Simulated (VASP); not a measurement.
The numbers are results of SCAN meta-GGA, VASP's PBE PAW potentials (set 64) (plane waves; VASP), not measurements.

The input files of a VASP run:

POSCAR:
```
TiN
1
    0.0000000000     2.0965246157     2.0965246157
    2.0965246157     0.0000000000     2.0965246157
    2.0965246157     2.0965246157     0.0000000000
Ti N
1 1
Direct
  0.0000000000   0.0000000000   0.0000000000
  0.5000000000   0.5000000000   0.5000000000
```

File KPOINTS:
```
K-points
0
Gamma
15 15 15
0 0 0
```

INCAR:
```
! general
SYSTEM =TiN
PREC   =Accurate
ENCUT  =520
LREAL  =F   ! projection in real space or not
LASPH  =T   ! aspherical one-centre terms

! electronic loop
EDIFF  =1E-7
NELM   =100
ALGO   =Normal
LMAXMIX=4   ! l cut-off of mixed one-centre charges
LMIXTAU=T

! smearing
ISMEAR =1
SIGMA  =0.1

! functional
METAGGA=SCAN

! ions
ISIF   =2   ! forces and stress, cell fixed

! output
LWAVE  =F
LCHARG =F
```

POTCAR, in this order: Ti_sv N (PBE.64 set). Program: vasp_std.

### Question
What does the run give for the energy per atom (σ→0), pressure, band gap (on the k-mesh)?

### Answer

The energy per atom (σ→0) is -14.651 eV/atom. The band gap (on the k-mesh) comes out as none (metal, semimetal or under 0.01 eV). The pressure is 91.4 kbar.

File OSZICAR:
```
...
DAV:  22    -0.293017892704E+02   -0.41824E-05   -0.17463E-08  1456   0.175E-03    0.411E-04
DAV:  23    -0.293017891023E+02    0.16808E-06   -0.85572E-09  1456   0.128E-03    0.814E-05
DAV:  24    -0.293017887423E+02    0.36000E-06   -0.20441E-09  1444   0.506E-04    0.934E-05
DAV:  25    -0.293017889721E+02   -0.22973E-06   -0.62448E-10  1452   0.219E-04    0.329E-05
DAV:  26    -0.293017890728E+02   -0.10076E-06   -0.35393E-10  1444   0.204E-04    0.452E-05
DAV:  27    -0.293017889482E+02    0.12458E-06   -0.14359E-10  1452   0.943E-05    0.189E-05
DAV:  28    -0.293017890178E+02   -0.69571E-07   -0.71284E-11  1444   0.614E-05
   1 F= -.29301789E+02 E0= -.29301842E+02  d E =0.157870E-03
```

The compound is TiN in the rock salt structure. This cell is one point of a volume scan, at 0.97 of the reference volume. The electron count is odd and the run is not spin-polarised, which forces a metal.
